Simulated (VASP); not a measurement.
Calculation: r2SCAN meta-GGA, VASP's PBE PAW potentials (set 64) (plane waves; VASP).

A VASP calculation is set up with these files.

### POSCAR
```
KVF3
4.131590
  0.9999999560   0.0000000000   0.0000000000
  0.0000000000   0.9999999560   0.0000000000
  0.0000000000   0.0000000000   0.9999999560
K V F
1 1 3
Cart
  0.0000000000   0.0000000000   0.0000000000
  0.4999999780   0.4999999780   0.4999999780
  0.0000000000   0.4999999780   0.4999999780
  0.4999999780   0.0000000000   0.4999999780
  0.4999999780   0.4999999780   0.0000000000
```

**KPOINTS_OPT**
```
k-points along high-symmetry lines
10
Line-mode
Reciprocal
  0.000000   0.000000   0.000000 ! GAMMA
  0.000000   0.500000   0.000000 ! X

  0.000000   0.500000   0.000000 ! X
  0.500000   0.500000   0.000000 ! M

  0.500000   0.500000   0.000000 ! M
  0.000000   0.000000   0.000000 ! GAMMA

  0.000000   0.000000   0.000000 ! GAMMA
  0.500000   0.500000   0.500000 ! R

  0.500000   0.500000   0.500000 ! R
  0.000000   0.500000   0.000000 ! X

  0.500000   0.500000   0.500000 ! R
  0.500000   0.500000   0.000000 ! M
```

### KPOINTS
```
Automatic mesh
0
Gamma
6 6 6
0 0 0
```

### INCAR
```
SYSTEM = KVF3
PREC = Accurate
ENCUT = 520
EDIFF = 1E-7
NELM = 100
ALGO = Normal
LREAL = .FALSE.
LASPH = .TRUE.
ISMEAR = -5
METAGGA = R2SCAN
LMIXTAU = .TRUE.
LMAXMIX = 4
ISPIN = 2
LORBIT = 11
LWAVE = .FALSE.
LCHARG = .FALSE.
NEDOS = 601
ISIF = 2
LEFG = .TRUE.
```

POTCAR, in this order: K_sv V_sv F (PBE.64 set). Program: vasp_std. The INCAR's line for the spin-polarised start is left out here.

Output of the run:

OSZICAR:
```
       N       E                     dE             d eps       ncg     rms          rms(c)
DAV:   1     0.501231040210E+03    0.50123E+03   -0.25412E+04  2080   0.172E+03
DAV:   2    -0.265615903586E+02   -0.52779E+03   -0.52050E+03  2622   0.512E+02
DAV:   3    -0.574213838601E+02   -0.30860E+02   -0.30623E+02  2262   0.134E+02
DAV:   4    -0.584648445144E+02   -0.10435E+01   -0.98744E+00  3734   0.205E+01
DAV:   5    -0.584837805029E+02   -0.18936E-01   -0.17541E-01  2542   0.177E+00    0.177E+01
DAV:   6    -0.475874573109E+02    0.10896E+02   -0.18865E+01  2526   0.377E+01    0.863E+00
DAV:   7    -0.439527073606E+02    0.36347E+01   -0.21022E+00  2394   0.140E+01    0.554E+00
DAV:   8    -0.450903720759E+02   -0.11377E+01   -0.13101E+00  2398   0.990E+00    0.355E+00
DAV:   9    -0.446605316000E+02    0.42984E+00   -0.47672E-01  2160   0.652E+00    0.151E+00
DAV:  10    -0.448411567354E+02   -0.18063E+00   -0.10731E-01  2264   0.297E+00    0.605E-01
DAV:  11    -0.448386180404E+02    0.25387E-02   -0.91400E-03  2632   0.932E-01    0.194E-01
DAV:  12    -0.448449644593E+02   -0.63464E-02   -0.11449E-02  2124   0.100E+00    0.852E-02
DAV:  13    -0.448478323473E+02   -0.28679E-02   -0.31889E-03  2112   0.557E-01    0.517E-02
DAV:  14    -0.448486100019E+02   -0.77765E-03   -0.30839E-04  2256   0.170E-01    0.260E-02
DAV:  15    -0.448485797122E+02    0.30290E-04   -0.15475E-05  2982   0.360E-02    0.742E-03
DAV:  16    -0.448486048120E+02   -0.25100E-04   -0.16892E-05  2200   0.400E-02    0.370E-03
DAV:  17    -0.448486028905E+02    0.19215E-05   -0.60373E-07  2408   0.759E-03    0.120E-03
DAV:  18    -0.448486037287E+02   -0.83820E-06   -0.23305E-07  1810   0.491E-03    0.331E-04
DAV:  19    -0.448486036293E+02    0.99363E-07   -0.17860E-08  1266   0.138E-03
   1 F= -.44848604E+02 E0= -.44848604E+02  d E =0.000000E+00  mag=     3.0000
       N       E                     dE             ncg
       N       E                     dE             ncg
       N       E                     dE             ncg
```

OUTCAR:
```
------------------------ aborting loop because EDIFF is reached ----------------------------------------
  FORCE on cell =-STRESS in cart. coord.  units (eV):
  Direction    XX          YY          ZZ          XY          YZ          ZX
  --------------------------------------------------------------------------------------
  Total       -0.0089163     -0.0089163     -0.0089163      0.0000000      0.0000000     -0.0000000
  in kB       -0.2025563     -0.2025563     -0.2025563      0.0000000      0.0000000     -0.0000000
  external PRESSURE =      -0.2025563 kB  Pullay stress =       0.0000000 kB
  volume of cell :       70.53
      direct lattice vectors                 reciprocal lattice vectors
     4.131589818  0.000000000  0.000000000     0.242037580  0.000000000  0.000000000
     0.000000000  4.131589818  0.000000000     0.000000000  0.242037580  0.000000000
     0.000000000  0.000000000  4.131589818     0.000000000  0.000000000  0.242037580
 POSITION                                       TOTAL-FORCE (eV/Angst)
 -----------------------------------------------------------------------------------
      0.00000      0.00000      0.00000         0.000000      0.000000      0.000000
      2.06579      2.06579      2.06579         0.000000      0.000000      0.000000
      0.00000      2.06579      2.06579         0.000000      0.000000      0.000000
      2.06579      0.00000      2.06579         0.000000      0.000000      0.000000
      2.06579      2.06579      0.00000         0.000000      0.000000      0.000000
 -----------------------------------------------------------------------------------
    total drift:                                0.000000     -0.000000     -0.000000
  FREE ENERGIE OF THE ION-ELECTRON SYSTEM (eV)
  ---------------------------------------------------
  free  energy   TOTEN  =       -44.8486036293 eV

  energy  without entropy=      -44.8486036293  energy(sigma->0) =      -44.84860363

 total charge

# of ion       s       p       d       tot
------------------------------------------
    1        1.954   5.677   0.020   7.652
    2        2.123   6.115   3.133  11.370
    3        1.734   4.410   0.000   6.144
    4        1.734   4.410   0.000   6.144
    5        1.734   4.410   0.000   6.144
--------------------------------------------------
tot          9.279  25.023   3.153  37.454

 magnetization (x)

# of ion       s       p       d       tot
------------------------------------------
    1       -0.000  -0.000   0.002   0.002
    2        0.013   0.011   2.671   2.695
    3        0.000   0.025   0.000   0.025
    4        0.000   0.025   0.000   0.025
    5        0.000   0.025   0.000   0.025
--------------------------------------------------
tot          0.014   0.086   2.673   2.772

 Electric field gradients after diagonalization (V/A^2)
 (convention: |V_zz| > |V_xx| > |V_yy|)
----------------------------------------------------------------------
 ion       V_xx      V_yy      V_zz     asymmetry (V_yy - V_xx)/ V_zz
----------------------------------------------------------------------
   1      -0.000     0.000     0.000       0.189
   2       0.000     0.000     0.000      -0.096
   3     -34.632   -34.632    69.264       0.000
   4     -34.632   -34.632    69.264       0.000
   5     -34.632   -34.632    69.264       0.000
```
(Selected blocks of OUTCAR.)

The run has a spin-polarised start. Other spin orders were not tried in this run.

The structure comes from a computed database's KVF3 entry (Pm-3m); how it stands against other phases isn't given here. It was relaxed first.
